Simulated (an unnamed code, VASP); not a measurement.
**WS2 in two plane-wave programs**

One calculation is typed for both programs; each brings its own data sets. How far apart do they land? The cell is taken from a series of runs on this material, whose earlier steps may have relaxed, scaled, displaced or heated it; both programs get it as it stands.

Method: plane waves, with VASP 6.6.1 beside it; PBE, spin-orbit coupling, in the unnamed code.

## Step 1: Set-up

The cell holds 9 atoms: 3 W and 6 S. Cell: a = 3.156 Å, b = 3.156 Å, c = 53.800 Å, α = 90.0°, β = 90.0°, γ = 120.0°. Vacuum lies along c.

Structure file:

```
W S
1.0
     3.15588    0.00000    0.00000
    -1.57794    2.73307    0.00000
     0.00000    0.00000   53.80000
W S
3 6
Direct
  0.33333 0.66667 0.38701
  0.66667 0.33333 0.50000
  0.33333 0.66667 0.61299
  0.66667 0.33333 0.41628
  0.66667 0.33333 0.35771
  0.33333 0.66667 0.52925
  0.33333 0.66667 0.47075
  0.66667 0.33333 0.64229
  0.66667 0.33333 0.58372
```

## Step 2: VASP: single point, PBE, spin-orbit coupling

With cell and atoms fixed, the geometry can't cause a difference; cores, projectors, grids and the points listed under the comparison can.

Lines of VASP's logs that name or quote its potential files are left out.

The input, INCAR:

```
SYSTEM = WS2
PREC = Accurate
ENCUT = 520
EDIFF = 1E-06
NELM = 200
ISMEAR = -1
SIGMA = 0.02
LREAL = .FALSE.
ALGO = Normal
GGA = PE
LNONCOLLINEAR = .TRUE.
MAGMOM = 0 0 0 0 0 0 0 0 0 0 0 0 0 0 0 0 0 0 0 0 0 0 0 0 0 0 0
NBANDS = 72
GGA_COMPAT = .FALSE.
LASPH = .TRUE.
LSORBIT = .TRUE.
LMAXMIX = 4
LORBIT = 11
LWAVE = .FALSE.
LCHARG = .FALSE.
ISIF = 2
LDIPOL = .TRUE.
IDIPOL = 3
DIPOL = 0.5 0.5 0.5
LVHAR = .TRUE.
EFERMI = MIDGAP
NELMDL = -8
KPAR = 2
```

The input, POSCAR:

```
WS2
1.0
    3.1558784816      0.0000000000      0.0000000000
   -1.5779392408      2.7330709363      0.0000000000
    0.0000000000      0.0000000000     53.8000000000
W S
3 6
Direct
    0.3333333333      0.6666666667      0.3870100169
    0.6666666666      0.3333333334      0.5000000000
    0.3333333333      0.6666666667      0.6129899831
    0.6666666666      0.3333333334      0.4162776184
    0.6666666666      0.3333333334      0.3577055322
    0.3333333333      0.6666666667      0.5292536339
    0.3333333333      0.6666666667      0.4707463661
    0.6666666666      0.3333333334      0.6422944678
    0.6666666666      0.3333333334      0.5837223816
```

The input, KPOINTS:

```
Automatic mesh
0
Gamma
9 9 1
0 0 0
```

The projector-augmented-wave data sets are W and S (PBE family, release 64).

Command:

```bash
$ mpirun -np 2 vasp_ncl
```

Numbers of over 12 decimals in the logs are rounded to 6 here.

The program printed:

```text
[banner, memory and clock lines left out]
running    2 mpi-ranks, on    1 nodes
 distrk:  each k-point on    1 cores,    2 groups
 distr:  one band on    1 cores,    1 groups

 POSCAR found type information on POSCAR W S
 POSCAR found :  2 types and       9 ions
 LDA part: xc-table for (Slater+PW92), standard interpolation
|                                                                             |
|           W    W    AA    RRRRR   N    N  II  N    N   GGGG   !!!           |
|           W    W   A  A   R    R  NN   N  II  NN   N  G    G  !!!           |
|           W    W  A    A  R    R  N N  N  II  N N  N  G       !!!           |
|           W WW W  AAAAAA  RRRRR   N  N N  II  N  N N  G  GGG   !            |
|           WW  WW  A    A  R   R   N   NN  II  N   NN  G    G                |
|           W    W  A    A  R    R  N    N  II  N    N   GGGG   !!!           |
|                                                                             |
|     One of the lattice vectors is very long (>50 A), but AMIN is rather     |
|     large. This can spoil convergence since charge sloshing might occur     |
|     along the long lattice vector. If problems with convergence are         |
|     observed, try to decrease AMIN to a smaller value (e.g. 0.01).          |
|     Note: This warning only applies if the self-consistency cycle is        |
|     used.                                                                   |
|                                                                             |

 POSCAR, INCAR and KPOINTS ok, starting setup
 FFT: planning ... GRIDC
 FFT: planning ... GRID_SOFT
 FFT: planning ... GRID
 WAVECAR not read
 entering main loop
       N       E                     dE             d eps       ncg     rms          rms(c)
DAV:   1     0.434427099153E+03    0.43443E+03   -0.19427E+04  2816   0.116E+03
DAV:   2    -0.980554484837E+01   -0.44423E+03   -0.42553E+03  3984   0.244E+02
DAV:   3    -0.733923685072E+02   -0.63587E+02   -0.62831E+02  3296   0.981E+01
DAV:   4    -0.756060820179E+02   -0.22137E+01   -0.21943E+01  3664   0.208E+01
DAV:   5    -0.756882354422E+02   -0.82153E-01   -0.81942E-01  4144   0.373E+00
DAV:   6    -0.756902161052E+02   -0.19807E-02   -0.19775E-02  3744   0.624E-01
DAV:   7    -0.756903265383E+02   -0.11043E-03   -0.11035E-03  4352   0.131E-01
DAV:   8    -0.756903294683E+02   -0.29299E-05   -0.29272E-05  3544   0.184E-02    0.491E+01
DAV:   9    -0.721253311166E+02    0.35650E+01   -0.15634E+01  3832   0.165E+01    0.226E+01
DAV:  10    -0.717089159288E+02    0.41642E+00   -0.51163E+00  3536   0.112E+01    0.111E+01
DAV:  11    -0.715123783768E+02    0.19654E+00   -0.67551E-01  3584   0.439E+00    0.194E+00
DAV:  12    -0.714991252647E+02    0.13253E-01   -0.13403E-01  3688   0.164E+00    0.866E-01
DAV:  13    -0.714964806443E+02    0.26446E-02   -0.17434E-02  3552   0.672E-01    0.477E-01
DAV:  14    -0.714952183975E+02    0.12622E-02   -0.72799E-03  3784   0.351E-01    0.374E-01
[...]
DAV:  23    -0.714952159201E+02   -0.28605E-04   -0.20009E-06  2608   0.366E-03    0.647E-03
DAV:  24    -0.714952344643E+02   -0.18544E-04   -0.33403E-07  2288   0.169E-03    0.337E-03
DAV:  25    -0.714952525467E+02   -0.18082E-04   -0.26101E-07  2192   0.133E-03    0.116E-03
DAV:  26    -0.714952597204E+02   -0.71736E-05   -0.12275E-07  2072   0.894E-04    0.118E-03
DAV:  27    -0.714952631070E+02   -0.33866E-05   -0.44446E-08  1904   0.637E-04    0.991E-04
DAV:  28    -0.714952651892E+02   -0.20822E-05   -0.24496E-08  1824   0.467E-04    0.859E-04
DAV:  29    -0.714952668287E+02   -0.16396E-05   -0.19184E-08  1856   0.385E-04    0.570E-04
DAV:  30    -0.714952677732E+02   -0.94442E-06   -0.87120E-09  1760   0.295E-04
   1 F= -.71495268E+02 E0= -.71495268E+02  d E =-.173635E-13  mag=    -0.0000     0.0000    -0.0000
```

Hardware: 2 MPI ranks of Intel Xeon Platinum 8259CL at 2.50GHz (Skylake/Cascade Lake), shared host.

From OUTCAR (step 2):

```text
ion  position               nearest neighbor table
   1  0.333  0.667  0.387-   4 2.41   4 2.41   4 2.41   5 2.41   5 2.41   5 2.41
   2  0.667  0.333  0.500-   6 2.41   7 2.41   6 2.41   7 2.41   6 2.41   7 2.41
   3  0.333  0.667  0.613-   9 2.41   9 2.41   9 2.41   8 2.41   8 2.41   8 2.41
   4  0.667  0.333  0.416-   1 2.41   1 2.41   1 2.41
   5  0.667  0.333  0.358-   1 2.41   1 2.41   1 2.41
   6  0.333  0.667  0.529-   2 2.41   2 2.41   2 2.41
   7  0.333  0.667  0.471-   2 2.41   2 2.41   2 2.41
   8  0.667  0.333  0.642-   3 2.41   3 2.41   3 2.41
   9  0.667  0.333  0.584-   3 2.41   3 2.41   3 2.41

  LATTYP: Found a hexagonal cell.
 ALAT       =     3.1558784816
 C/A-ratio  =    17.0475512013

 Subroutine GETGRP returns: Found 12 space group operations
 (whereof 12 operations were pure point group operations)

The static configuration has the point symmetry D_3h.

 Found     19 irreducible k-points:

   k-points           NKPTS =     19   k-points in BZ     NKDIM =     19   number of bands    NBANDS=     72

   dimension x,y,z NGX =    24 NGY =   24 NGZ =  400
   dimension x,y,z NGXF=    48 NGYF=   48 NGZF=  800

   ENCUT  =  520.0 eV  38.22 Ry    6.18 a.u.   5.87  5.87100.03*2*pi/ulx,y,z

   NELECT =      54.0000    total number of electrons

 k-points in reciprocal lattice and weights: Automatic mesh
   0.00000000  0.00000000  0.00000000       0.012
   0.11111111  0.00000000  0.00000000       0.037
  -0.11111111 -0.00000000  0.00000000       0.037
   0.22222222  0.00000000  0.00000000       0.037
  -0.22222222 -0.00000000  0.00000000       0.037
   0.33333333  0.00000000  0.00000000       0.037
  -0.33333333 -0.00000000  0.00000000       0.037
   0.44444444  0.00000000  0.00000000       0.037
  -0.44444444 -0.00000000  0.00000000       0.037
[...]
-0.33333333 -0.22222222  0.00000000       0.074
   0.33333333  0.33333333  0.00000000       0.025

 dipolmoment           0.000000      0.000000     -0.000000 electrons x Angstroem

 average (electrostatic) potential at core
       1 -47.3893       2 -47.3898       3 -47.3893       4 -93.2241       5 -93.2040
       6 -93.2310       7 -93.2310       8 -93.2040       9 -93.2241

 E-fermi :  -0.5926

 k-point     1 :       0.0000    0.0000    0.0000
  band No.  band energies     occupation
    ...
     50      -2.1300      1.00000
     51      -1.5503      1.00000
     52      -1.5503      1.00000
     53      -1.1925      1.00000
     54      -1.1925      1.00000
     55       1.0804      0.00000
     56       1.0804      0.00000
     57       1.0984      0.00000
     58       1.0984      0.00000
     59       1.1168      0.00000
    ...

 k-point     2 :       0.1111    0.0000    0.0000
  band No.  band energies     occupation
    ...
     50      -2.1652      1.00000
     51      -1.7615      1.00000
     52      -1.7615      1.00000
     53      -1.5587      1.00000
     54      -1.5587      1.00000
     55       0.7898      0.00000
     56       0.7898      0.00000
     57       0.8451      0.00000
     58       0.8451      0.00000
     59       0.9047      0.00000
    ...

 k-point     3 :      -0.1111   -0.0000    0.0000
  band No.  band energies     occupation
    ...
     50      -2.1652      1.00000
     51      -1.7615      1.00000
     52      -1.7615      1.00000
     53      -1.5587      1.00000
     54      -1.5587      1.00000
     55       0.7898      0.00000
     56       0.7898      0.00000
     57       0.8451      0.00000
     58       0.8451      0.00000
     59       0.9047      0.00000
    ...

  Total        2.9112843      2.9112843      2.4495149      0.0000000      0.0000000      0.0000000
  in kB       10.0517515     10.0517515      8.4574068      0.0000000      0.0000000      0.0000000
  external PRESSURE =       9.5203033 kB  Pullay stress =       0.0000000 kB

  energy-cutoff  :      520.00
  volume of cell :      464.04
      direct lattice vectors                 reciprocal lattice vectors
     3.155878482  0.000000000  0.000000000     0.316868981  0.182944392  0.000000000
    -1.577939241  2.733070936  0.000000000     0.000000000  0.365888783  0.000000000
     0.000000000  0.000000000 53.800000000     0.000000000  0.000000000  0.018587361

 POSITION                                       TOTAL-FORCE (eV/Angst)
 -----------------------------------------------------------------------------------
     -0.00000      1.82205     20.82114        -0.000000     -0.000000     -0.090502
      1.57794      0.91102     26.90000         0.000000      0.000000     -0.000000
     -0.00000      1.82205     32.97886        -0.000000     -0.000000      0.090502
      1.57794      0.91102     22.39574         0.000000     -0.000000     -0.073889
      1.57794      0.91102     19.24456        -0.000000      0.000000     -0.061070
     -0.00000      1.82205     28.47385        -0.000000      0.000000     -0.054981
     -0.00000      1.82205     25.32615        -0.000000      0.000000      0.054981
      1.57794      0.91102     34.55544         0.000000      0.000000      0.061070
      1.57794      0.91102     31.40426         0.000000     -0.000000      0.073889
 -----------------------------------------------------------------------------------
    total drift:                                0.000001     -0.000000     -0.000000

  FREE ENERGIE OF THE ION-ELECTRON SYSTEM (eV)
  ---------------------------------------------------
  free  energy   TOTEN  =       -71.4952677732 eV

  energy  without entropy=      -71.4952677732  energy(sigma->0) =      -71.49526777

 vacuum level on the upper side and lower side of the slab         3.929         3.929

 Spin-Orbit-Coupling matrix elements
 Ion:    1  E_soc:     -0.3189517
 Ion:    2  E_soc:     -0.3194205
 Ion:    3  E_soc:     -0.3189517
 Ion:    4  E_soc:     -0.0030758
 Ion:    5  E_soc:     -0.0030559
 Ion:    6  E_soc:     -0.0030799
 Ion:    7  E_soc:     -0.0030799
 Ion:    8  E_soc:     -0.0030559
 Ion:    9  E_soc:     -0.0030758

 total charge
# of ion       s       p       d       tot
------------------------------------------
    1        0.567   0.723   4.247   5.538
    2        0.568   0.724   4.252   5.543
    3        0.567   0.723   4.247   5.538
    4        1.361   2.362   0.000   3.723
    5        1.359   2.362   0.000   3.721
    6        1.361   2.362   0.000   3.723
    7        1.361   2.362   0.000   3.723
    8        1.359   2.362   0.000   3.721
    9        1.361   2.362   0.000   3.723
--------------------------------------------------
tot          9.864  16.342  12.747  38.953

 magnetization (x)
# of ion       s       p       d       tot
------------------------------------------
    1        0.000   0.000  -0.000  -0.000
    2        0.000  -0.000  -0.000  -0.000
    3        0.000   0.000   0.000   0.000
    4        0.000  -0.000   0.000  -0.000
    5        0.000   0.000   0.000   0.000
    6       -0.000   0.000   0.000   0.000
    7        0.000  -0.000   0.000  -0.000
    8       -0.000  -0.000   0.000  -0.000
    9       -0.000   0.000   0.000   0.000
--------------------------------------------------
tot         -0.000   0.000  -0.000   0.000

 magnetization (y)
# of ion       s       p       d       tot
------------------------------------------
    1       -0.000   0.000   0.000  -0.000
    2        0.000   0.000   0.000   0.000
    3        0.000   0.000   0.000   0.000
    4        0.000   0.000   0.000   0.000
    5        0.000   0.000   0.000   0.000
    6        0.000   0.000   0.000   0.000
    7       -0.000   0.000   0.000  -0.000
    8        0.000   0.000   0.000   0.000
    9       -0.000   0.000   0.000  -0.000
--------------------------------------------------
tot         -0.000   0.000   0.000  -0.000

 magnetization (z)
# of ion       s       p       d       tot
------------------------------------------
    1        0.000   0.000  -0.000   0.000
    2        0.000   0.000   0.000   0.000
    3        0.000  -0.000  -0.000  -0.000
    4       -0.000   0.000   0.000  -0.000
    5        0.000  -0.000   0.000  -0.000
    6        0.000   0.000   0.000   0.000
    7       -0.000   0.000   0.000  -0.000
    8       -0.000  -0.000   0.000  -0.000
    9        0.000   0.000   0.000   0.000
--------------------------------------------------
tot          0.000   0.000  -0.000  -0.000

[... 3 further parts left out ...]
```

This run has no spin polarisation, so a moment on W, if there is one, isn't seen. The data set W keeps the semicore shell frozen, which is cheaper and a little less accurate.

(Part 1 of 2 ends here.)

[Lines on the potential files, build, host, timing and source positions are cut from VASP's logs without a mark.]

[Logs are printed without paths, hosts, clocks, repeated set-up lines and the standing remarks that a program may print on its own settings, such as how far it seeks lower states.]

[Hosts, paths, dates, database ids (printed as entryN), source tags and the programs' standing remarks are cut or masked in the printed files.]

[VASP runs that did not converge can be left out without a line of their own.]
